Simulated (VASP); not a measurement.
**Ba2SbCl2O4 (a cell with a defect): single point with PBE**

Crystal: Ba2SbCl2O4 (a cell with a defect).

```
CELL_PARAMETERS angstrom
5.84448 0.00838 0.10573
2.91308 -6.15239 -0.03949
-0.09968 -0.07961 -5.67961
ATOMIC_POSITIONS crystal
Ba 0.86547 0.28290 0.76861
Ba 0.12959 0.74012 0.25520
O 0.25767 0.02550 0.01454
O 0.68975 0.04120 0.47832
O 0.71117 0.01933 0.05116
O 0.22694 0.03065 0.44411
Cl 0.26437 0.49194 0.71888
Cl 0.81139 0.46370 0.24590
Sb 0.43080 0.11215 0.24379
```

The cell was built by a generator and needn't be a form met in nature.

```
Program                : VASP 6.6.1
Task                   : single point
Functional             : PBE
Potentials or basis    : VASP PAW PBE potentials, release 64 (Ba_sv, O, Cl, Sb)
Cutoff                 : 520 eV
k mesh                 : 3 × 3 × 3
Occupations            : methfessel-paxton, width 0.15 eV
Spin                   : no spin polarisation
Dipole correction      : no
Further INCAR settings : ALGO = Fast; EDIFF = 1e-06; NBANDS = 42
```

```json
{"Pressure": "5.5 GPa", "Largest force": "2.066 eV/Å", "Band gap on the k mesh": "none (metal or under the smearing width)"}
```

Forces in eV/Å, atoms in the order of the input:
```
Ba  -0.346  0.608  0.923
Ba  -0.073 -0.400  0.418
O   -1.030  0.307  1.475
O    1.090 -0.073 -1.504
O    1.227 -0.212  1.649
O   -0.084 -0.286 -1.317
Cl  -0.058 -0.178 -0.574
Cl  -0.209 -0.847 -0.232
Sb  -0.516  1.081 -0.838
```

Stress tensor (GPa, compression positive):
```
 5.07 -0.20 -1.89
-0.20  3.73 -0.36
-1.89 -0.36  7.66
```

Levels at points of the mesh, in eV from the Fermi level:
```tsv
k point	band 27	band 28	band 29	band 30	band 31	band 32	band 33	band 34	band 35	band 36
(0.00, 0.00, 0.00)	-1.24	-1.16	-0.93	-0.74	-0.31	0.27	0.35	4.70	5.69	5.92
```

Run time: 2.6 min on 1 thread of Intel(R) Xeon(R) 6975P-C (Granite Rapids), with other jobs on the host, peak memory 0.39 GiB.

Caveat: the k mesh is coarse (spacing up to 0.40 Å⁻¹), so the values aren't converged; an odd number of electrons without spin polarisation forces a metal; a magnetic or distorted state may lie lower. The run has no spin-orbit coupling, so splittings on Ba, Sb are missing.
